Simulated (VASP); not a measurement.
Input:

```
CELL_PARAMETERS angstrom
      3.31960     0.00000     0.00000
      0.00000     4.69462     0.00000
      0.00000     0.00000    25.16814
ATOMIC_POSITIONS crystal
  Na 0.00000 0.00000 0.33513
  Na 0.50000 0.50000 0.40108
  Na 0.00000 0.00000 0.46703
  Na 0.50000 0.50000 0.53297
  Na 0.00000 0.00000 0.59892
  Na 0.50000 0.50000 0.66487
  F  0.50000 0.00000 0.40108
  F  0.00000 0.50000 0.33513
  F  0.50000 0.00000 0.53297
  F  0.00000 0.50000 0.46703
  F  0.50000 0.00000 0.66487
  F  0.00000 0.50000 0.59892
```

These are PBE GGA, VASP's PBE PAW potentials (set 64) (plane waves; VASP) values and carry that method's errors. Numerical set-up: PREC = Normal, EDIFF = 1E-5, 450 eV cut-off, 6×4×1 Γ-centred mesh, Gaussian smearing of 0.050 eV, potentials Na_pv F.

The ions are relaxed. Predict the relaxed structure.

```
CELL_PARAMETERS angstrom
      3.31960     0.00000     0.00000
      0.00000     4.69462     0.00000
      0.00000     0.00000    25.16814
ATOMIC_POSITIONS crystal
  Na 0.00000 0.00000 0.33834
  Na 0.50000 0.50000 0.39826
  Na 0.00000 0.00000 0.46739
  Na 0.50000 0.50000 0.53261
  Na 0.00000 0.00000 0.60174
  Na 0.50000 0.50000 0.66166
  F  0.50000 0.00000 0.39916
  F  0.00000 0.50000 0.33648
  F  0.50000 0.00000 0.53281
  F  0.00000 0.50000 0.46719
  F  0.50000 0.00000 0.66352
  F  0.00000 0.50000 0.60084
```

How much energy does the relaxation gain?

The energy (σ→0) changes by -5.0 meV/atom, in 8 ionic steps.

The cell is a thin slab with vacuum, built from NaF (rock salt): (110) face.
